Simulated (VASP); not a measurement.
# KLuO2 (chalcopyrite type (invented)) (I-42d) in VASP: a series of runs

KLuO2 (chalcopyrite type (invented)) is run at these levels: PBEsol; tasks: single point.

Everything below comes from runs of VASP 6.6.1. Logs are shortened: lines on timing, memory, paths and dates and some standing lists are left out, and cuts for length are marked.

### 1 The cell of the first run

It takes space group I-42d (No. 122, tetragonal). Conventional cell: a = 5.827 Å, b = 5.827 Å, c = 8.973 Å, α = 90.00°, β = 90.00°, γ = 90.00°. K (site symmetry -4) has 4 O at 2.68 Å within 3.5 Å. Within 2.7 Å of Lu (site symmetry -4) lie 4 O at 2.07 Å. Within 2.7 Å of O (site symmetry 2) lie 2 Lu at 2.07 Å and 2 K at 2.68 Å.

### 2 Single point, PBEsol (strain hydro of -0.005, then relaxed in part)

Input file INCAR:

```
SYSTEM = KLuO2
PREC = Accurate
ENCUT = 520
EDIFF = 1E-7
ISMEAR = 0
SIGMA = 0.01
LREAL = .False.
LASPH = .True.
NELM = 60
ALGO = Normal
ISIF = 2
LWAVE = .False.
LCHARG = .False.
GGA = PS
NBANDS = 56
```

Input file KPOINTS:

```
Automatic mesh
0
Gamma
  4 4 4
  0 0 0
```

Input file POSCAR:

```
KLuO2
1.0
   -2.9137205051      2.9137205051      4.4864736094
    2.9137205051     -2.9137205051      4.4864736094
    2.9137205051      2.9137205051     -4.4864736094
K Lu O
2 2 4
Direct
    0.0000000000      0.0000000000      0.0000000000
    0.7500000000      0.2500000000      0.5000000000
    0.5000000000      0.5000000000      0.0000000000
    0.2500000000      0.7500000000      0.5000000000
    0.3750000000      0.7894621704     -0.0855378296
    0.8750000000      0.4605378296      0.0855378296
    0.2105378296      0.1250000000      0.5855378296
    0.5394621704      0.6250000000      0.4144621704
```

Potentials or basis: VASP PAW PBE potentials, release 64 (K_sv, Lu, O).

Started as:

```
cat potpaw_PBE.64/K_sv/POTCAR potpaw_PBE.64/Lu/POTCAR potpaw_PBE.64/O/POTCAR > POTCAR
mpirun -np 1 vasp_std > vasp.out
```

OUTCAR:

```text
SYSTEM = KLuO2
   PREC = Accurate
   ENCUT = 520
   EDIFF = 1E-7
   ISMEAR = 0
   LREAL = .False.
   LASPH = .True.
   NELM = 60
   ISIF = 2
   GGA = PS

 ion  position               nearest neighbor table
   1  0.000  0.000  0.000-   5 2.68   7 2.68   6 2.68   8 2.68   2 3.68   4 3.68   2 3.68   4 3.68
                             4 3.68   2 3.68   4 3.68   2 3.68
   2  0.750  0.250  0.500-   8 2.68   7 2.68   6 2.68   5 2.68   3 3.68   1 3.68   3 3.68   1 3.68
                             3 3.68   1 3.68   3 3.68   1 3.68
   3  0.500  0.500  0.000-   6 2.07   8 2.07   7 2.07   5 2.07   4 3.68   2 3.68   4 3.68   2 3.68
                             2 3.68   4 3.68   2 3.68   4 3.68
   4  0.250  0.750  0.500-   5 2.07   7 2.07   6 2.07   8 2.07   1 3.68   3 3.68   1 3.68   3 3.68
                             1 3.68   3 3.68   1 3.68   3 3.68
   5  0.375  0.789  0.914-   4 2.07   3 2.07   1 2.68   2 2.68
   6  0.875  0.461  0.086-   3 2.07   4 2.07   1 2.68   2 2.68
   7  0.211  0.125  0.586-   4 2.07   3 2.07   2 2.68   1 2.68
   8  0.539  0.625  0.414-   3 2.07   4 2.07   2 2.68   1 2.68

  LATTYP: Found a body centered tetragonal cell.
 ALAT       =     5.8274410102
 C/A-ratio  =     1.5397748691

  Lattice vectors:

 A1 = (  -2.9137205051,   2.9137205051,   4.4864736094)
 A2 = (   2.9137205051,  -2.9137205051,   4.4864736094)
 A3 = (   2.9137205051,   2.9137205051,  -4.4864736094)

Analysis of symmetry for initial positions (statically):
=====================================================================
 Subroutine PRICEL returns:
 Original cell was already a primitive cell.

 Routine SETGRP: Setting up the symmetry group for a
 body centered tetragonal supercell.

 Subroutine GETGRP returns: Found  8 space group operations
 (whereof  4 operations were pure point group operations)
 out of a pool of 16 trial point group operations.

The static configuration has the point symmetry S_4 .
 The point group associated with its full space group is D_2d.

Analysis of symmetry for dynamics (positions and initial velocities):
=====================================================================
 Subroutine PRICEL returns:
 Original cell was already a primitive cell.

 Routine SETGRP: Setting up the symmetry group for a
 body centered tetragonal supercell.

 Subroutine GETGRP returns: Found  8 space group operations
 (whereof  4 operations were pure point group operations)
 out of a pool of 16 trial point group operations.
[... 107 lines left out ...]
   NFREE  =      0    steps in history (QN), initial steepest desc. (CG)
   ISIF   =      2    stress and relaxation
   ISYM   =      2    0-nonsym 1-usesym 2-fastsym
   POTIM  = 0.5000    time-step for ionic-motion
   TEBEG  =    0.0;   TEEND  =   0.0 temperature during run
   PSTRESS=    0.0 pullay stress
   NELECT =      92.0000    total number of electrons
   NUPDOWN=      -1.0000    fix difference up-down
   EMIN   =  10.00;   EMAX   =-10.00  energy-range for DOS
   EFERMI =   0.00;   METHOD = LEGACY
   ISMEAR =     0;   SIGMA  =   0.01  broadening in eV -4-tet -1-fermi 0-gaus
   EFERMI_NEDOS =   21; number of points for ismear=-14 and -15
   IALGO  =     38    algorithm
   IMIX   =      4    mixing-type and parameters
     AMIX     =   0.40;   BMIX     =  1.00
     AMIX_MAG =   1.60;   BMIX_MAG =  1.00
  volume/ion in A,a.u.               =      19.04       128.52
  Fermi-wavevector in a.u.,A,eV,Ry     =   1.383727  2.614865 26.051088  1.914701
  Thomas-Fermi vector in A             =   2.508298
   LORBIT       =      0    0 simple, 1 ext, 2 COOP (PROOUT), +10 PAW based schemes
   GGA     = PS    functional components
   LHFCALC =     F    Hartree Fock is set to
   AEXX    =    0.0000 exact exchange contribution
   IVDW    =     0    specifies the selected vdW correction
   LEPSILON=     F    determine dielectric tensor
   LRPA    =     F    only Hartree local field effects (RPA)
 non-spin polarized calculation
 Gauss-broadening in eV      SIGMA  =   0.01
  energy-cutoff  :      520.00
  volume of cell :      152.36
 maximum number of plane-waves:      4124
 NGX is ok and might be reduce to    48
   NGX = 23   NGY = 23   NGZ = 23

 number of electron      91.9999992 magnetization

 Free energy of the ion-electron system (eV)
  ---------------------------------------------------
  ext. energy  EPLUGINS =         0.00000000
  ---------------------------------------------------
  free energy    TOTEN  =       -54.20621773 eV

  energy without entropy =      -54.20621773  energy(sigma->0) =      -54.20621773

 E-fermi :  -0.4514     XC(G=0):  -9.4290

 val. band max:       -0.6106786935   @ k =   0.0000   0.0000   0.0000
 cond. band min:       2.3496159264   @ k =   0.0000   0.0000   0.0000
 fundamental gap:      2.9602946199
 Fermi energy:        -0.4514260179

 k-point     1 :       0.0000    0.0000    0.0000
  band No.  band energies     occupation
      1     -53.1962      2.00000
      2     -53.1827      2.00000
      3     -28.6075      2.00000
      4     -28.5418      2.00000
      5     -24.4027      2.00000
      6     -24.3835      2.00000
[... 756 lines left out ...]
     55       7.6631      0.00000
     56       7.6631      0.00000

------------------------ aborting loop because EDIFF is reached ----------------------------------------

  FORCE on cell =-STRESS in cart. coord.  units (eV):
  Direction    XX          YY          ZZ          XY          YZ          ZX
  --------------------------------------------------------------------------------------
  -------------------------------------------------------------------------------------
  Total        1.4085741      1.4085741      1.0434651      0.0000000      0.0000000      0.0000000
  in kB       14.8125353     14.8125353     10.9730561      0.0000000      0.0000000      0.0000000
  external PRESSURE =      13.5327089 kB  Pullay stress =       0.0000000 kB

 VOLUME and BASIS-vectors are now :
 -----------------------------------------------------------------------------
  energy-cutoff  :      520.00
  volume of cell :      152.36
      direct lattice vectors                 reciprocal lattice vectors
    -2.913720505  2.913720505  4.486473609     0.000000000  0.171601909  0.111446103
     2.913720505 -2.913720505  4.486473609     0.171601909  0.000000000  0.111446103
     2.913720505  2.913720505 -4.486473609     0.171601909  0.171601909  0.000000000

 POSITION                                       TOTAL-FORCE (eV/Angst)
 -----------------------------------------------------------------------------------
      0.00000      0.00000      0.00000         0.000000     -0.000000      0.000000
      0.00000      2.91372      2.24324        -0.000000     -0.000000     -0.000000
      0.00000      0.00000      4.48647        -0.000000     -0.000000      0.000000
      2.91372      0.00000      2.24324         0.000000     -0.000000     -0.000000
      3.87211      1.45686      1.12162         0.074232     -0.000000      0.000000
     -0.95839      1.45686      5.60809        -0.074232     -0.000000     -0.000000
      1.45686      1.95533     -1.12162         0.000000     -0.074232     -0.000000
      1.45686      0.95839      3.36486         0.000000      0.074232      0.000000
 -----------------------------------------------------------------------------------
    total drift:                                0.000005      0.000005      0.000006

  FREE ENERGIE OF THE ION-ELECTRON SYSTEM (eV)
  ---------------------------------------------------
  free  energy   TOTEN  =       -54.2062177260 eV

  energy  without entropy=      -54.2062177260  energy(sigma->0) =      -54.20621773
```

OSZICAR:

```text
N       E                     dE             d eps       ncg     rms          rms(c)
DAV:   1     0.100091513474E+04    0.10009E+04   -0.38404E+04  2312   0.485E+03
DAV:   2     0.146587706411E+03   -0.85433E+03   -0.79471E+03  1896   0.896E+02
DAV:   3    -0.421776007916E+02   -0.18877E+03   -0.18340E+03  1744   0.236E+02
[... 11 lines left out ...]
DAV:  15    -0.542062267113E+02   -0.20132E-04   -0.18951E-04  2200   0.775E-02    0.258E-02
DAV:  16    -0.542062169023E+02    0.98090E-05   -0.49037E-05  2448   0.123E-01    0.503E-03
DAV:  17    -0.542062176566E+02   -0.75431E-06   -0.10867E-05  2224   0.472E-02    0.124E-03
DAV:  18    -0.542062177138E+02   -0.57233E-07   -0.12579E-06  1608   0.806E-03    0.664E-04
DAV:  19    -0.542062177260E+02   -0.12173E-07   -0.13162E-07  1200   0.252E-03
   1 F= -.54206218E+02 E0= -.54206218E+02  d E =-.126737-113
```

It took 2.7 min on 1 thread of Intel Xeon Platinum 8559C (Emerald Rapids), shared host; peak memory 0.38 GiB.

What came out:

```yaml
Free_energy: -54.2062 eV
Pressure: 1.4 GPa
Largest_force: 0.074 eV/Å
Band_gap_on_the_k_mesh: 2.96 eV, direct
```

Forces in eV/Å, atoms in the order of the input:
```
K    0.000  0.000  0.000
K    0.000  0.000  0.000
Lu   0.000  0.000  0.000
Lu   0.000  0.000  0.000
O    0.074  0.000  0.000
O   -0.074  0.000  0.000
O    0.000 -0.074  0.000
O    0.000  0.074  0.000
```

Stress tensor (GPa, compression positive):
```
1.48 0.00 0.00
0.00 1.48 0.00
0.00 0.00 1.10
```

Caveat: the cell differs from its parent crystal (strain hydro of -0.005, then relaxed in part); the PAW data sets were made with another functional, which shifts forces and pressure a little; spin-orbit coupling is left out, which moves the levels of the heavy elements.

### 3 Single point, PBEsol (strain hydro of +0.005, then relaxed in part)

Input file INCAR:

```
SYSTEM = KLuO2
PREC = Accurate ; ENCUT = 520
EDIFF = 1E-6 ; ISMEAR = 0
SIGMA = 0.01 ; LREAL = .FALSE.
LASPH = .TRUE. ; NELM = 80
ALGO = Normal ; ISIF = 2
LWAVE = .FALSE. ; LCHARG = .TRUE.
GGA = PS ; LELF = .TRUE.
LVHAR = .TRUE. ; NBANDS = 56
```

Input file KPOINTS:

```
regular mesh
0
G
  4 4 4
  0 0 0
```

Input file POSCAR:

```
KLuO2
1.0
   -2.9430041283      2.9430041283      4.5315637964
    2.9430041283     -2.9430041283      4.5315637964
    2.9430041283      2.9430041283     -4.5315637964
K Lu O
2 2 4
Direct
    0.0000000000      0.0000000000      0.0000000000
    0.7500000000      0.2500000000      0.5000000000
    0.5000000000      0.5000000000      0.0000000000
    0.2500000000      0.7500000000      0.5000000000
    0.3750000000      0.7846560281     -0.0903439719
    0.8750000000      0.4653439719      0.0903439719
    0.2153439719      0.1250000000      0.5903439719
    0.5346560281      0.6250000000      0.4096560281
```

Potentials or basis: VASP PAW PBE potentials, release 64 (K_sv, Lu, O).

Started as:

```
cat potpaw_PBE.64/K_sv/POTCAR potpaw_PBE.64/Lu/POTCAR potpaw_PBE.64/O/POTCAR > POTCAR
mpirun -np 1 vasp_std > vasp.out
```

Run time: 2.5 min. Hardware: 1 thread of Intel Xeon Platinum 8559C (Emerald Rapids), shared host; peak memory 0.38 GiB.

Results (log left out):

* Free energy: -54.2188 eV
* Pressure: -0.1 GPa
* Largest force: 0.072 eV/Å
* Band gap on the k mesh: 2.88 eV, direct

Forces in eV/Å, atoms in the order of the input:
```
K    0.000  0.000  0.000
K    0.000  0.000  0.000
Lu   0.000  0.000  0.000
Lu   0.000  0.000  0.000
O    0.072  0.000  0.000
O   -0.072  0.000  0.000
O    0.000 -0.072  0.000
O    0.000  0.072  0.000
```

Levels at points of the mesh, in eV from the valence-band top:
```csv
k point,band 44,band 45,band 46,band 47,band 48,band 49
"(0.00, 0.00, 0.00)",-0.36,0.00,0.00,2.88,5.37,5.51
"(0.50, 0.00, 0.00)",-0.34,-0.32,-0.14,4.97,5.32,5.60
"(0.50, 0.50, 0.00)",-0.61,-0.25,-0.25,5.24,5.24,5.94
"(0.50, 0.50, 0.50)",-0.32,-0.06,-0.06,5.45,5.45,5.48
```

Caveat: the cell differs from its parent crystal (strain hydro of +0.005, then relaxed in part); the PAW data sets were made with another functional, which shifts forces and pressure a little; spin-orbit coupling is left out, which moves the levels of the heavy elements.
